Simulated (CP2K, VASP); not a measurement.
An input for CP2K (PBE, GPW, DZVP-MOLOPT-SR-GTH basis, GTH-PBE potentials (GTH_POTENTIALS)):

```
&GLOBAL
  PROJECT alru
  RUN_TYPE ENERGY_FORCE
  PRINT_LEVEL LOW
&END GLOBAL
&FORCE_EVAL
  METHOD Quickstep
  STRESS_TENSOR ANALYTICAL
  &DFT
    BASIS_SET_FILE_NAME BASIS_MOLOPT
    POTENTIAL_FILE_NAME GTH_POTENTIALS
    &QS
      METHOD GPW
      EPS_DEFAULT 1E-10
    &END QS
    &MGRID
      CUTOFF 500
      REL_CUTOFF 40
      NGRIDS 5
    &END MGRID
    &SCF
      SCF_GUESS ATOMIC
      EPS_SCF 1E-7
      MAX_SCF 100
      ADDED_MOS 4
      &DIAGONALIZATION
        ALGORITHM STANDARD
      &END DIAGONALIZATION
      &MIXING
        METHOD BROYDEN_MIXING
        ALPHA 0.3
        NBUFFER 12
      &END MIXING
      &SMEAR ON
        METHOD GAUSSIAN
        SIGMA [eV] 0.05
      &END SMEAR
    &END SCF
    &KPOINTS
      SCHEME MONKHORST-PACK 11 11 11
    &END KPOINTS
    &XC
      &XC_FUNCTIONAL PBE
      &END XC_FUNCTIONAL
    &END XC
    &PRINT
      &MO
        EIGENVALUES T
        OCCUPATION_NUMBERS T
        NDIGITS 8
        FILENAME mo
        &EACH
          QS_SCF 0
        &END EACH
        ADD_LAST NUMERIC
      &END MO
      &MULLIKEN OFF
      &END MULLIKEN
    &END PRINT
  &END DFT
  &SUBSYS
    &CELL
      A 2.98250000 0.00000000 0.00000000
      B 0.00000000 2.98250000 0.00000000
      C 0.00000000 0.00000000 2.98250000
      PERIODIC XYZ
    &END CELL
    &COORD
      SCALED
      Al      -0.00731400    -0.00299200     0.00005500
      Ru       0.50731400     0.50299200     0.49994500
    &END COORD
    &KIND Al
      BASIS_SET DZVP-MOLOPT-SR-GTH-q3
      POTENTIAL GTH-PBE-q3
    &END KIND
    &KIND Ru
      BASIS_SET DZVP-MOLOPT-SR-GTH-q16
      POTENTIAL GTH-PBE-q16
    &END KIND
  &END SUBSYS
  &PRINT
    &FORCES ON
    &END FORCES
    &STRESS_TENSOR ON
    &END STRESS_TENSOR
  &END PRINT
&END FORCE_EVAL
```

Problem. Write the VASP files for the same calculation.

Solution. One set of files that does it:

### KPOINTS
```
K-points
0
Gamma
 11 11 11
```

**INCAR**
```
SYSTEM = AlRu
PREC = Accurate
ENCUT = 300
EDIFF = 1E-6
NELM = 100
ALGO = Normal
LREAL = .FALSE.
LASPH = .TRUE.
ISMEAR = 0
SIGMA = 0.05
GGA = PE
LMAXMIX = 4
LWAVE = .FALSE.
LCHARG = .FALSE.
ISIF = 2
```

POSCAR:
```
AlRu
1
    2.9825000000     0.0000000000     0.0000000000
    0.0000000000     2.9825000000     0.0000000000
    0.0000000000     0.0000000000     2.9825000000
Al Ru
1 1
Direct
 -0.0073140000  -0.0029920000   0.0000550000
  0.5073140000   0.5029920000   0.4999450000
```

POTCAR, in this order: Al Ru_pv (PBE.64 set). Program: vasp_std.

Both are inputs of real runs that ended normally. What can't carry over is the choice of potentials or basis and its cut-off, and each code's defaults.

The structure comes from a computed database's AlRu entry; how it stands against other phases isn't given here. The cell was not relaxed at this level, and it may have been scaled.
